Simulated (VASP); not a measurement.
Level of theory: r2SCAN meta-GGA, VASP's PBE PAW potentials (set 64) (plane waves; VASP).

A VASP calculation is set up with these files.

### POSCAR
```
Sn
1
   -0.0000000000     3.2818907344     3.2818907344
    3.2818907344    -0.0000000000     3.2818907344
    3.2818907344     3.2818907344    -0.0000000000
Sn
2
Direct
  0.5000000000   0.5000000000   0.5000000000
  0.7500000000   0.7500000000   0.7500000000
```

File KPOINTS:
```
Automatic
0
G
  8 8 8
```

**INCAR**
```
! general
SYSTEM =Sn
PREC   =Normal
ENCUT  =400
LREAL  =.False.   ! projection in real space or not
LASPH  =.True.   ! aspherical one-centre terms

! electronic loop
EDIFF  =1E-5   ! SCF stop (eV)
NELM   =100
NELMIN =4
ALGO   =Normal   ! blocked Davidson
LMAXMIX=4
LMIXTAU=.True.

! smearing
ISMEAR =0
SIGMA  =0.05   ! width (eV)

! functional
METAGGA=R2SCAN

! ions
IBRION =2
NSW    =20   ! most ionic steps
ISIF   =2   ! forces and stress, cell fixed
EDIFFG =-0.03   ! ionic stop

! output
LWAVE  =.False.
LCHARG =.False.
```

POTCAR, in this order: Sn_d (PBE.64 set). Program: vasp_std.

Output

File OSZICAR:
```
       N       E                     dE             d eps       ncg     rms          rms(c)
DAV:   1     0.153051861473E+03    0.15305E+03   -0.14036E+04  1044   0.199E+03
DAV:   2    -0.343009913410E+02   -0.18735E+03   -0.18516E+03  1044   0.407E+02
DAV:   3    -0.531181686171E+02   -0.18817E+02   -0.18718E+02  1186   0.145E+02
DAV:   4    -0.536896942593E+02   -0.57153E+00   -0.57122E+00  1152   0.282E+01
DAV:   5    -0.537093309209E+02   -0.19637E-01   -0.19636E-01  1370   0.496E+00    0.474E+00
DAV:   6    -0.496441067495E+02    0.40652E+01   -0.13536E+00  1112   0.214E+01    0.228E+00
DAV:   7    -0.490039544308E+02    0.64015E+00   -0.49733E-01  1082   0.863E+00    0.885E-01
DAV:   8    -0.495716941556E+02   -0.56774E+00   -0.36714E-01  1050   0.579E+00    0.375E-01
DAV:   9    -0.494734457371E+02    0.98248E-01   -0.23241E-02  1080   0.137E+00    0.260E-01
DAV:  10    -0.494735362271E+02   -0.90490E-04   -0.32582E-03  1068   0.579E-01    0.229E-01
DAV:  11    -0.494768373428E+02   -0.33011E-02   -0.50136E-03  1044   0.758E-01    0.439E-02
DAV:  12    -0.494841107048E+02   -0.72734E-02   -0.27197E-03  1048   0.553E-01    0.296E-02
DAV:  13    -0.494846776803E+02   -0.56698E-03   -0.12622E-04  1162   0.108E-01    0.261E-02
DAV:  14    -0.494853825613E+02   -0.70488E-03   -0.22149E-04  1046   0.160E-01    0.750E-03
DAV:  15    -0.494854107013E+02   -0.28140E-04   -0.69198E-05   828   0.777E-02    0.625E-03
DAV:  16    -0.494854323437E+02   -0.21642E-04   -0.19363E-05   812   0.414E-02    0.135E-03
DAV:  17    -0.494854499551E+02   -0.17611E-04   -0.21606E-06   542   0.163E-02    0.765E-04
DAV:  18    -0.494854489453E+02    0.10098E-05   -0.11502E-07   522   0.453E-03
   1 F= -.49485449E+02 E0= -.49485334E+02  d E =-.494854E+02
```

**OUTCAR**
```
------------------------ aborting loop because EDIFF is reached ----------------------------------------
  FORCE on cell =-STRESS in cart. coord.  units (eV):
  Direction    XX          YY          ZZ          XY          YZ          ZX
  --------------------------------------------------------------------------------------
  Total       -0.0075545     -0.0075545     -0.0075545      0.0000000      0.0000000     -0.0000000
  in kB       -0.1712039     -0.1712039     -0.1712039      0.0000000      0.0000000     -0.0000000
  external PRESSURE =      -0.1712039 kB  Pullay stress =       0.0000000 kB
  volume of cell :       70.70
      direct lattice vectors                 reciprocal lattice vectors
     0.000000000  3.281890734  3.281890734    -0.152351203  0.152351203  0.152351203
     3.281890734  0.000000000  3.281890734     0.152351203 -0.152351203  0.152351203
     3.281890734  3.281890734  0.000000000     0.152351203  0.152351203 -0.152351203
 POSITION                                       TOTAL-FORCE (eV/Angst)
 -----------------------------------------------------------------------------------
      3.28189      3.28189      3.28189        -0.000000     -0.000000     -0.000000
      4.92284      4.92284      4.92284         0.000000      0.000000      0.000000
 -----------------------------------------------------------------------------------
    total drift:                               -0.000000      0.000000      0.000000
  FREE ENERGIE OF THE ION-ELECTRON SYSTEM (eV)
  ---------------------------------------------------
  free  energy   TOTEN  =       -49.4854489453 eV

  energy  without entropy=      -49.4852198137  energy(sigma->0) =      -49.48533438

 reached required accuracy - stopping structural energy minimisation
```
(Selected blocks of OUTCAR.)

### OUTCAR
```
 val. band max:        5.2275182015   @ k =   0.0000   0.0000   0.0000

 cond. band min:       5.2893576853   @ k =   0.5000   0.0000   0.0000


 Fermi energy:         5.2349605797

 k-point     1 :       0.0000    0.0000    0.0000
  band No.  band energies     occupation
      1     -17.1136      2.00000
      2     -17.1136      2.00000
      3     -17.1135      2.00000
      4     -17.0516      2.00000
      5     -17.0516      2.00000
      6     -16.7555      2.00000
      7     -16.7555      2.00000
      8     -16.7555      2.00000
      9     -16.7403      2.00000
     10     -16.7403      2.00000
     11      -5.6764      2.00000
     12       4.6140      2.00000
     13       5.2273      1.17077
     14       5.2275      1.16673
     15       5.2275      1.16672
     16       7.4411      0.00000
     17       7.4412      0.00000
     18       7.4412      0.00000

 k-point     2 :       0.1250    0.0000    0.0000
  band No.  band energies     occupation
      1     -17.1239      2.00000
      2     -17.1239      2.00000
      3     -17.1100      2.00000
      4     -17.0371      2.00000
      5     -17.0371      2.00000
      6     -16.7737      2.00000
      7     -16.7737      2.00000
      8     -16.7601      2.00000
      9     -16.7248      2.00000
     10     -16.7248      2.00000
     11      -5.5225      2.00000
     12       2.9806      2.00000
     13       4.9435      2.00000
     14       4.9437      2.00000
     15       5.8539      0.00000
     16       7.8103      0.00000
     17       7.8104      0.00000
     18       8.1618      0.00000

 k-point     3 :       0.2500    0.0000    0.0000
  band No.  band energies     occupation
      1     -17.1383      2.00000
      2     -17.1383      2.00000
      3     -17.1010      2.00000
      4     -17.0132      2.00000
      5     -17.0132      2.00000
      6     -16.7938      2.00000
      7     -16.7938      2.00000
      8     -16.7711      2.00000
      9     -16.7101      2.00000
...
```

Unless said otherwise, spin-orbit coupling is left out, though it shifts the bands of the heavy elements here.

The compound is Sn in the diamond structure, grey tin, stable below 13 °C. It was relaxed first.
